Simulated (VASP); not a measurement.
Consider the following.

```
SrTe
1.0
    0.00000     3.24845     3.24845
    3.24845     0.00000     3.24845
    3.24845     3.24845     0.00000
Sr Te
1 1
Cartesian
  0.00000   0.00000   0.00000
  3.24845   3.24845   3.24845
```

Computed with vdW-DF-cx, VASP's PBE PAW potentials (set 64) (plane waves; VASP 6.6.1). Numerical set-up: 520 eV cut-off, 7×7×7 Γ-centred mesh, Gaussian smearing of 0.050 eV, potentials Sr_sv Te.

Problem. The job: SrTe (rock salt), 2 atoms, vdW-DF-cx, static run, 520 eV, 7×7×7 Γ-centred mesh. Roughly how much core time does it take on a busy server core?

Solution. About 40 core-seconds (one run on a shared machine, a rough figure). It had 20 irreducible k-points, 12 bands, up to 1868 plane waves and 13 electronic steps.

The compound is SrTe in the rock salt structure. This cell is one point of a volume scan, at 0.94 of the reference volume.
